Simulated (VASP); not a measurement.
An input for Quantum ESPRESSO's pw.x (written as the equivalent of a VASP run, and not itself run):

```
&CONTROL
  calculation = 'scf'
  pseudo_dir = './pseudo'
  outdir = './out'
  tprnfor = .true.
  tstress = .true.
/
&SYSTEM
  ibrav = 0
  nat = 4
  ntyp = 2
  ecutwfc = 88
  occupations = 'smearing'
  smearing = 'methfessel-paxton'
  degauss = 0.00735
  input_dft = 'pbe'
/
&ELECTRONS
  conv_thr = 7.3e-08
  electron_maxstep = 100
/
ATOMIC_SPECIES
  B 10.810 B.upf
  Rh 102.906 Rh.upf
CELL_PARAMETERS angstrom
     3.3770700    0.0000000    0.0000000
    -1.6885350    2.9246280    0.0000000
     0.0000000    0.0000000    4.0956800
ATOMIC_POSITIONS crystal
  B    0.0000000  0.0000000  0.0000000
  B    0.0000000  0.0000000  0.5000000
  Rh   0.6666670  0.3333330  0.7500000
  Rh   0.3333330  0.6666670  0.2500000
K_POINTS automatic
  9 9 7 0 0 0
```

Translate this input to VASP (INCAR, KPOINTS, POSCAR, choice of POTCAR).

Several could match; the one computed here: 
INCAR:
```
SYSTEM = BRh
PREC = Accurate
ENCUT = 520
EDIFF = 1E-6
NELM = 100
ALGO = Normal
LREAL = .FALSE.
LASPH = .TRUE.
ISMEAR = 1
SIGMA = 0.1
GGA = PE
LMAXMIX = 4
LWAVE = .FALSE.
LCHARG = .FALSE.
ISIF = 2
NBANDS = 20
```

**POSCAR**
```
BRh
1
    3.3770700000     0.0000000000     0.0000000000
   -1.6885350000     2.9246280000     0.0000000000
    0.0000000000     0.0000000000     4.0956800000
B Rh
2 2
Direct
  0.0000000000   0.0000000000   0.0000000000
  0.0000000000   0.0000000000   0.5000000000
  0.6666670000   0.3333330000   0.7500000000
  0.3333330000   0.6666670000   0.2500000000
```

### KPOINTS
```
Automatic mesh
0
Gamma
9 9 7
0 0 0
```

POTCAR, in this order: B Rh_pv (PBE.64 set). Program: vasp_std.

What does not carry over: the potentials are each code's own (VASP's PAW set, PseudoDojo norm-conserving files in pw.x), so ENCUT and ecutwfc are chosen apart and not converted; conv_thr bounds pw.x's estimated SCF error, while EDIFF bounds the energy change between steps; the number of bands isn't carried over, since the valence differs with the files.

The structure comes from a computed database's BRh entry (P6_3/mmc); how it stands against other phases isn't given here. The cell was not relaxed at this level. The run is one of a series of settings (NBANDS = 20 against the base run), some of them coarse on purpose.
